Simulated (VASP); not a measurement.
All values below come from PBEsol GGA with spin-orbit coupling, VASP's PBE PAW potentials (set 64) (plane waves; VASP).

A VASP calculation is set up with these files.

### INCAR
```
# general
SYSTEM        = SnO2
PREC          = Accurate
ENCUT         = 400
LREAL         = .FALSE.
LASPH         = .TRUE.

# electronic loop
EDIFF         = 1E-6
NELM          = 100
ALGO          = Normal
LMAXMIX       = 4

# smearing
ISMEAR        = 0
SIGMA         = 0.01

# functional
GGA           = PS
GGA_COMPAT    = .FALSE.

# spin
MAGMOM        = 18*0.0
LSORBIT       = .TRUE.
LNONCOLLINEAR = .TRUE.

# ions
ISIF          = 2

# output
LWAVE         = .FALSE.
LCHARG        = .FALSE.
LORBIT        = 11
```

**POSCAR**
```
SnO2
1
    4.7913520000     0.0000000000     0.0000000000
    0.0000000000     4.8699870000     0.0000000000
    0.0000000000     0.0000000000     3.2431690000
Sn O
2 4
Direct
  0.5000000000   0.5000000000   0.5000000000
  0.0000000000   0.0000000000   0.0000000000
  0.2918500000   0.3210400000   0.0000000000
  0.7081500000   0.6789600000   0.0000000000
  0.7918500000   0.1789600000   0.5000000000
  0.2081500000   0.8210400000   0.5000000000
```

### KPOINTS
```
K-points
0
G
5 5 7
0 0 0
```

POTCAR, in this order: Sn_d O (PBE.64 set). Program: vasp_ncl.

The resulting files:

**OSZICAR**
```
       N       E                     dE             d eps       ncg     rms          rms(c)
DAV:   1     0.722676021894E+03    0.72268E+03   -0.20837E+04  5074   0.224E+03
DAV:   2     0.100030188565E+03   -0.62265E+03   -0.59880E+03  4904   0.696E+02
DAV:   3    -0.340659666764E+02   -0.13410E+03   -0.13124E+03  4874   0.258E+02
DAV:   4    -0.446505970065E+02   -0.10585E+02   -0.10467E+02  5420   0.807E+01
DAV:   5    -0.449836220104E+02   -0.33303E+00   -0.33185E+00  5328   0.146E+01    0.142E+01
DAV:   6    -0.397260750501E+02    0.52575E+01   -0.19456E+01  7074   0.706E+01    0.551E+00
DAV:   7    -0.398036183191E+02   -0.77543E-01   -0.20890E+00  4902   0.902E+00    0.324E+00
DAV:   8    -0.397657616921E+02    0.37857E-01   -0.35355E-01  6360   0.522E+00    0.109E+00
DAV:   9    -0.397470645899E+02    0.18697E-01   -0.52529E-02  6570   0.319E+00    0.320E-01
DAV:  10    -0.397470361727E+02    0.28417E-04   -0.15304E-02  6684   0.111E+00    0.138E-01
DAV:  11    -0.397471136536E+02   -0.77481E-04   -0.32176E-03  6382   0.727E-01    0.361E-02
DAV:  12    -0.397470985741E+02    0.15079E-04   -0.23248E-04  6482   0.209E-01    0.773E-03
DAV:  13    -0.397471009026E+02   -0.23285E-05   -0.32026E-05  6566   0.523E-02    0.877E-03
DAV:  14    -0.397471000221E+02    0.88053E-06   -0.40083E-06  5082   0.207E-02
   1 F= -.39747100E+02 E0= -.39747100E+02  d E =-.365810E-24  mag=     0.0000    -0.0000    -0.0000
```

File OUTCAR:
```
------------------------ aborting loop because EDIFF is reached ----------------------------------------
  FORCE on cell =-STRESS in cart. coord.  units (eV):
  Direction    XX          YY          ZZ          XY          YZ          ZX
  --------------------------------------------------------------------------------------
  Total       -5.2944624     -5.4047177     -5.7252505      0.0000000      0.0000000      0.0000000
  in kB     -112.0926120   -114.4269007   -121.2131171      0.0000000      0.0000000      0.0000000
  external PRESSURE =    -115.9108766 kB  Pullay stress =       0.0000000 kB
  volume of cell :       75.68
      direct lattice vectors                 reciprocal lattice vectors
     4.791352000  0.000000000  0.000000000     0.208709358  0.000000000  0.000000000
     0.000000000  4.869987000  0.000000000     0.000000000  0.205339357  0.000000000
     0.000000000  0.000000000  3.243169000     0.000000000  0.000000000  0.308340392
 POSITION                                       TOTAL-FORCE (eV/Angst)
 -----------------------------------------------------------------------------------
      2.39568      2.43499      1.62158         0.000000      0.000000      0.000000
      0.00000      0.00000      0.00000         0.000000      0.000000      0.000000
      1.39836      1.56346      0.00000         0.106841     -0.022879     -0.000000
      3.39300      3.30653      0.00000        -0.106841      0.022879      0.000000
      3.79403      0.87153      1.62158         0.106841      0.022879     -0.000000
      0.99732      3.99845      1.62158        -0.106841     -0.022879      0.000000
 -----------------------------------------------------------------------------------
    total drift:                               -0.000000     -0.000000      0.000000
  FREE ENERGIE OF THE ION-ELECTRON SYSTEM (eV)
  ---------------------------------------------------
  free  energy   TOTEN  =       -39.7471000221 eV

  energy  without entropy=      -39.7471000221  energy(sigma->0) =      -39.74710002

 total charge

# of ion       s       p       d       tot
------------------------------------------
    1        0.884   1.034  10.328  12.246
    2        0.884   1.034  10.328  12.246
    3        1.582   3.468   0.000   5.050
    4        1.582   3.468   0.000   5.050
    5        1.582   3.468   0.000   5.050
    6        1.582   3.468   0.000   5.050
--------------------------------------------------
tot          8.098  15.939  20.655  44.692

 magnetization (x)

# of ion       s       p       d       tot
------------------------------------------
    1        0.000   0.000   0.000   0.000
    2        0.000   0.000   0.000   0.000
    3        0.000   0.000   0.000   0.000
    4        0.000   0.000   0.000   0.000
    5        0.000   0.000   0.000   0.000
    6        0.000   0.000   0.000   0.000
--------------------------------------------------
tot          0.000   0.000   0.000   0.000

 magnetization (y)

# of ion       s       p       d       tot
------------------------------------------
    1        0.000   0.000   0.000   0.000
    2        0.000   0.000   0.000   0.000
    3        0.000   0.000   0.000   0.000
    4        0.000   0.000   0.000   0.000
    5        0.000   0.000   0.000   0.000
    6        0.000   0.000   0.000   0.000
--------------------------------------------------
tot          0.000   0.000   0.000   0.000

 magnetization (z)

# of ion       s       p       d       tot
------------------------------------------
    1       -0.000  -0.000  -0.000  -0.000
    2        0.000   0.000   0.000   0.000
    3        0.000  -0.000   0.000   0.000
    4        0.000  -0.000   0.000   0.000
    5       -0.000   0.000   0.000  -0.000
    6       -0.000   0.000   0.000  -0.000
--------------------------------------------------
tot         -0.000   0.000   0.000  -0.000

 Ion:    1  E_soc:     -0.0735856

 Ion:    2  E_soc:     -0.0735856

 Ion:    3  E_soc:     -0.0003532

 Ion:    4  E_soc:     -0.0003532

 Ion:    5  E_soc:     -0.0003532

 Ion:    6  E_soc:     -0.0003532
```
(Selected blocks of OUTCAR.)

At this cut-off the stress carries a Pulay error, which pulls relaxed volumes low.

The structure comes from a computed database's SnO2 entry (Pnnm); how it stands against other phases isn't given here. The cell was not relaxed at this level. The run is one of a series of settings (GGA_COMPAT = .FALSE., LNONCOLLINEAR = .TRUE., LSORBIT = .TRUE., MAGMOM = 0.0 0.0 0.0 0.0 0.0 0.0 0.0 0.0 0.0 0.0 0.0 0.0 0.0 0.0 0.0 0.0 0.0 0.0, program vasp_ncl against the base run), some of them coarse on purpose.
